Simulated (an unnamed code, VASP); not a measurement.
# Ir (linear Ir chain, spacing 2.823 A): VASP beside the unnamed code

Aim: how closely do two programs agree when they are given the same cell, functional and k mesh?

Calculated with the unnamed code; plane waves, with VASP 6.6.1 beside it; single point at r2SCAN.

## 1. The starting structure

The cell holds 2 atoms: 2 Ir. Its edges and angles: a = 12.000 Å, b = 12.000 Å, c = 5.646 Å, α = 90.0°, β = 90.0°, γ = 90.0°. It derives from Ir (linear Ir chain, spacing 2.823 A), repeated 1×1×2. As first built, before any earlier steps moved the atoms: model lattice. Vacuum lies along a and b. The structure's axis is c.

As a file:

```cif
data_structure
_symmetry_space_group_name_H-M 'P 1'
_symmetry_Int_Tables_number 1
_cell_length_a 12.0000
_cell_length_b 12.0000
_cell_length_c 5.6460
_cell_angle_alpha 90.000
_cell_angle_beta 90.000
_cell_angle_gamma 90.000
_cell_volume 813.02
loop_
_atom_site_label
_atom_site_type_symbol
_atom_site_fract_x
_atom_site_fract_y
_atom_site_fract_z
_atom_site_occupancy
Ir1 Ir 0.50000 0.50000 0.00000 1
Ir2 Ir 0.50000 0.50000 0.50000 1
```

## 2. VASP: single point, r2SCAN

A single point gives forces, pressure and levels at one fixed geometry, so differences don't come from the geometry; what else differs is listed under the comparison.

Lines of VASP's logs that name or quote its potential files are left out.

INCAR reads:

```
SYSTEM = Ir
PREC = Normal
ENCUT = 350
EDIFF = 1E-06
NELM = 150
ISMEAR = 0
SIGMA = 0.1
LREAL = .FALSE.
ALGO = Normal
METAGGA = R2SCAN
LASPH = .TRUE.
NBANDS = 16
ISPIN = 2
MAGMOM = 0.6 -0.6
LMAXMIX = 4
LORBIT = 11
LWAVE = .FALSE.
LCHARG = .TRUE.
NCORE = 2
AMIX = 0.2
BMIX = 1E-04
AMIX_MAG = 0.8
BMIX_MAG = 1E-04
```

POSCAR reads:

```
Ir
1.0
   12.0000000000      0.0000000000      0.0000000000
    0.0000000000     12.0000000000      0.0000000000
    0.0000000000      0.0000000000      5.6460000000
Ir
2
Direct
    0.5000000000      0.5000000000      0.0000000000
    0.5000000000      0.5000000000      0.5000000000
```

KPOINTS reads:

```
Automatic mesh
0
Gamma
1 1 7
0 0 0
```

Potentials, in the order of the species: Ir (PBE family, release 64).

Started as:

```
mpirun -np 2 vasp_std
```

Numbers of over 12 decimals in the logs are rounded to 6 here.

The program printed:

```text
[banner, memory and clock lines left out]
running    2 mpi-ranks, on    1 nodes
 distrk:  each k-point on    2 cores,    1 groups
 distr:  one band on    2 cores,    1 groups

 POSCAR found type information on POSCAR Ir
 POSCAR found :  1 types and       2 ions
|                                                                             |
|               ----> ADVICE to this user running VASP <----                  |
|                                                                             |
|     You enforced a specific xc type in the INCAR file but a different       |
|     [... a line on the potential file left out ...]
|     I HOPE YOU KNOW WHAT YOU ARE DOING!                                     |
|                                                                             |

 LDA part: xc-table for (None), standard interpolation
 POSCAR, INCAR and KPOINTS ok, starting setup
 FFT: planning ... GRIDC
 FFT: planning ... GRID_SOFT
 FFT: planning ... GRID
 WAVECAR not read
 entering main loop
       N       E                     dE             d eps       ncg     rms          rms(c)
DAV:   1     0.136271546739E+02    0.13627E+02   -0.32456E+03   256   0.498E+02
DAV:   2    -0.784111008720E+02   -0.92038E+02   -0.84854E+02   504   0.830E+01
DAV:   3    -0.985065737490E+02   -0.20095E+02   -0.18651E+02   344   0.625E+01
DAV:   4    -0.989976352899E+02   -0.49106E+00   -0.48259E+00   272   0.178E+01
DAV:   5    -0.990107611543E+02   -0.13126E-01   -0.13117E-01   328   0.185E+00    0.582E+00
DAV:   6    -0.928523440451E+02    0.61584E+01   -0.45744E+00   288   0.170E+01    0.471E+00
DAV:   7    -0.929384788423E+02   -0.86135E-01   -0.16168E-01   256   0.188E+00    0.396E+00
DAV:   8    -0.931179684175E+02   -0.17949E+00   -0.14453E-01   256   0.190E+00    0.331E+00
DAV:   9    -0.933668463096E+02   -0.24888E+00   -0.58571E-01   304   0.496E+00    0.456E+00
DAV:  10    -0.933252424035E+02    0.41604E-01   -0.85052E-02   256   0.243E+00    0.408E+00
DAV:  11    -0.933420028491E+02   -0.16760E-01   -0.71194E-03   256   0.641E-01    0.435E+00
DAV:  12    -0.933816443649E+02   -0.39642E-01   -0.24020E+00   256   0.159E+00    0.432E+00
DAV:  13    -0.934378532176E+02   -0.56209E-01   -0.41429E-02   256   0.179E+00    0.478E+00
DAV:  14    -0.934712587896E+02   -0.33406E-01   -0.94252E-03   256   0.867E-01    0.498E+00
[...]
DAV:  85    -0.933869317855E+02   -0.51419E-04   -0.68163E-06   256   0.329E-02    0.111E-03
DAV:  86    -0.933868629170E+02    0.68868E-04   -0.39933E-06   256   0.247E-02    0.851E-04
DAV:  87    -0.933868365612E+02    0.26356E-04   -0.49352E-06   256   0.272E-02    0.826E-04
DAV:  88    -0.933870599839E+02   -0.22342E-03   -0.20802E-05   256   0.504E-02    0.131E-03
DAV:  89    -0.933868877466E+02    0.17224E-03   -0.93556E-06   256   0.366E-02    0.730E-04
DAV:  90    -0.933869157272E+02   -0.27981E-04   -0.29654E-06   256   0.203E-02    0.807E-04
DAV:  91    -0.933869300083E+02   -0.14281E-04   -0.38166E-06   256   0.226E-02    0.693E-04
DAV:  92    -0.933869308277E+02   -0.81942E-06   -0.36354E-06   256   0.233E-02
   1 F= -.93386931E+02 E0= -.93322914E+02  d E =-.128034E+00  mag=     0.0000
```

Parts of OUTCAR (step 2):

```text
ion  position               nearest neighbor table
   1  0.500  0.500  0.000-   2 2.82   2 2.82
   2  0.500  0.500  0.500-   1 2.82   1 2.82

  LATTYP: Found a simple tetragonal cell.
 ALAT       =    12.0000000000
 C/A-ratio  =     0.4705000000

 Subroutine GETGRP returns: Found 16 space group operations
 (whereof 16 operations were pure point group operations)

The static configuration has the point symmetry D_4h.

 Found      4 irreducible k-points:

   k-points           NKPTS =      4   k-points in BZ     NKDIM =      4   number of bands    NBANDS=     16

   dimension x,y,z NGX =    56 NGY =   56 NGZ =   28
   dimension x,y,z NGXF=   112 NGYF=  112 NGZF=   56

   ENCUT  =  350.0 eV  25.72 Ry    5.07 a.u.  18.31 18.31  8.61*2*pi/ulx,y,z

   NELECT =      18.0000    total number of electrons

 k-points in reciprocal lattice and weights: Automatic mesh
   0.00000000  0.00000000  0.00000000       0.143
   0.00000000  0.00000000  0.14285714       0.286
   0.00000000  0.00000000  0.28571429       0.286
   0.00000000  0.00000000  0.42857143       0.286

 average (electrostatic) potential at core
       1 -66.8411       2 -66.8411

 E-fermi :  -4.3596

 spin component 1
 k-point     1 :       0.0000    0.0000    0.0000
  band No.  band energies     occupation
    ...
      2      -6.8297      1.00000
      3      -6.8297      1.00000
      4      -6.6124      1.00000
      5      -6.4969      1.00000
      6      -6.4964      1.00000
      7      -4.3435      0.41013
      8      -4.3435      0.40982
      9      -4.2443      0.05149
     10      -4.2443      0.05149
     11      -3.8029      0.00000
    ...

 k-point     2 :       0.0000    0.0000    0.1429
  band No.  band energies     occupation
    ...
      4      -6.5946      1.00000
      5      -6.4924      1.00000
      6      -6.4919      1.00000
      7      -4.4543      0.90967
      8      -4.4543      0.90967
      9      -4.3508      0.45055
     10      -4.3508      0.45019
     11      -3.8389      0.00000
     12      -2.2643      0.00000
     13      -1.2270      0.00000
    ...

 k-point     3 :       0.0000    0.0000    0.2857
  band No.  band energies     occupation
    ...
      6      -6.4817      1.00000
      7      -4.9321      1.00000
      8      -4.9321      1.00000
      9      -4.3673      0.54306
     10      -4.3672      0.54280
     11      -3.9753      0.00000
     12      -3.9188      0.00000
     13      -0.7065      0.00000
     14      -0.7065      0.00000
     15       0.8486      0.00000
    ...

 k-point     4 :       0.0000    0.0000    0.4286
  band No.  band energies     occupation
    ...
      7      -5.4870      1.00000
      8      -5.4332      1.00000
      9      -5.4332      1.00000
     10      -4.3806      0.61644
     11      -4.3805      0.61617
     12      -3.9870      0.00000
     13      -0.0654      0.00000
     14      -0.0654      0.00000
     15       0.9432      0.00000
     16       0.9432      0.00000
    ...

 spin component 2
 k-point     1 :       0.0000    0.0000    0.0000
  band No.  band energies     occupation
    ...
      2      -6.8297      1.00000
      3      -6.8297      1.00000
      4      -6.6124      1.00000
      5      -6.4969      1.00000
      6      -6.4964      1.00000
      7      -4.3435      0.41013
      8      -4.3435      0.40982
      9      -4.2443      0.05149
     10      -4.2443      0.05149
     11      -3.8029      0.00000
    ...

 k-point     4 :       0.0000    0.0000    0.4286
  band No.  band energies     occupation
    ...
      7      -5.4870      1.00000
      8      -5.4332      1.00000
      9      -5.4332      1.00000
     10      -4.3806      0.61644
     11      -4.3805      0.61617
     12      -3.9870      0.00000
     13      -0.0654      0.00000
     14      -0.0654      0.00000
     15       0.9432      0.00000
     16       0.9432      0.00000

  Total       -0.0510226     -0.0510226    -11.7841255     -0.0000000      0.0000000      0.0000000
  in kB       -0.1005471     -0.1005471    -23.2222650     -0.0000000      0.0000000      0.0000000
  external PRESSURE =      -7.8077864 kB  Pullay stress =       0.0000000 kB

  energy-cutoff  :      350.00
  volume of cell :      813.02
      direct lattice vectors                 reciprocal lattice vectors
    12.000000000  0.000000000  0.000000000     0.083333333  0.000000000  0.000000000
     0.000000000 12.000000000  0.000000000     0.000000000  0.083333333  0.000000000
     0.000000000  0.000000000  5.646000000     0.000000000  0.000000000  0.177116543

 POSITION                                       TOTAL-FORCE (eV/Angst)
 -----------------------------------------------------------------------------------
      6.00000      6.00000      0.00000         0.000000      0.000000      0.000000
      6.00000      6.00000      2.82300        -0.000000     -0.000000     -0.000000
 -----------------------------------------------------------------------------------
    total drift:                                0.000000     -0.000000      0.000000

  FREE ENERGIE OF THE ION-ELECTRON SYSTEM (eV)
  ---------------------------------------------------
  free  energy   TOTEN  =       -93.3869308277 eV

  energy  without entropy=      -93.2588968002  energy(sigma->0) =      -93.32291381

 total charge
# of ion       s       p       d       tot
------------------------------------------
    1        0.602   0.103   6.842   7.547
    2        0.602   0.103   6.842   7.547
--------------------------------------------------
tot          1.203   0.206  13.684  15.093

 magnetization (x)
# of ion       s       p       d       tot
------------------------------------------
    1        0.213   0.009   1.547   1.768
    2       -0.213  -0.009  -1.547  -1.768
--------------------------------------------------
tot          0.000   0.000  -0.000  -0.000
```

SCAN-type functionals tend to overstate the moments of itinerant magnets.

(Part 1 of 2 ends here.)

[Lines on the potential files, build, host, timing and source positions are cut from VASP's logs without a mark.]

[Logs are printed without paths, hosts, clocks, repeated set-up lines and the standing remarks that a program may print on its own settings, such as how far it seeks lower states.]

[Hosts, paths, dates, database ids (printed as entryN), source tags and the programs' standing remarks are cut or masked in the printed files.]
